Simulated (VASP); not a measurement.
A convergence study with VASP on Cd (space group no. 194 when undisturbed): a few settings are varied, all else stays as given below, so the limit is that of these other settings. One atom is moved off its site, so that forces are finite.

```
CELL_PARAMETERS angstrom
      1.48553    -2.57301     0.00000
      1.48553     2.57301     0.00000
      0.00000     0.00000     5.60314
ATOMIC_POSITIONS crystal
  Cd 0.33333 0.66667 0.25892
  Cd 0.66667 0.33333 0.75000
```

These are PBE GGA, VASP's PBE PAW potentials (set 64) (plane waves; VASP) values and carry that method's errors. The last row used: 300 eV cut-off, 22×22×11 Γ-centred mesh shifted by (0.5, 0.5, 0.5), Gaussian smearing of 0.10 eV, potentials Cd.

```tsv
setting	E (eV/atom)	pressure (GPa)	largest force (eV/Å)	irreducible k-points
2×2×1 mesh	-1.7929	-1.30	0.231	2
3×3×1 mesh	-1.2160	-1.27	0.121	4
3×3×2 mesh	-0.7147	3.48	0.131	6
4×4×2 mesh	-0.6919	3.26	0.108	10
5×5×2 mesh	-0.7152	3.57	0.118	15
5×5×3 mesh	-0.7167	3.75	0.107	24
6×6×3 mesh	-0.7246	3.81	0.113	33
7×7×3 mesh	-0.6885	4.06	0.118	44
7×7×4 mesh	-0.7139	3.79	0.119	56
8×8×4 mesh	-0.7375	3.67	0.117	72
9×9×4 mesh	-0.7319	3.67	0.108	90
10×10×5 mesh	-0.7271	3.78	0.122	140
11×11×5 mesh	-0.7380	3.71	0.116	168
12×12×6 mesh	-0.7275	3.73	0.112	234
13×13×6 mesh	-0.7290	3.76	0.116	273
15×15×7 mesh	-0.7283	3.75	0.115	424
16×16×8 mesh	(withheld)	3.76	0.114	544
18×18×9 mesh	-0.7301	3.73	0.111	774
20×20×10 mesh	-0.7303	3.73	0.114	1050
22×22×11 mesh	-0.7292	3.74	0.111	1397
```

### Question
Complete the blanks.

### Answer

- 16×16×8 mesh, E (eV/atom): -0.7286

Left out are rungs that failed or repeat a setting and relaxations that didn't move; long series are thinned to 24 rows.

The structure is a typed Cd crystal (space group no. 194). The cell was not relaxed at this level, it is distorted from the ideal structure.
